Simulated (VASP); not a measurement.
Input:

```
CELL_PARAMETERS angstrom
      1.56879    -2.74466     0.00000
      1.56879     2.74466     0.00000
      0.00000     0.00000     3.51146
ATOMIC_POSITIONS crystal
  Zr 0.00000 0.00000 0.00000
  B  0.33333 0.66667 0.50000
  B  0.66667 0.33333 0.50000
```

Calculation: PBE GGA, VASP's PBE PAW potentials (set 64) (plane waves; VASP). Settings: 600 eV cut-off, 10×10×8 Γ-centred mesh, first-order Methfessel-Paxton smearing of 0.10 eV, potentials Zr_sv B.

### Question
Give the stress tensor in GPa (positive for a compressed cell).

### Answer

```
7.29  0.00  0.00
0.00  2.07  0.00
0.00  0.00  5.92
```
The pressure is its mean diagonal, 5.10 GPa.

The compound is ZrB2 in the AlB2 type structure. This cell was strained or had an atom moved on purpose.
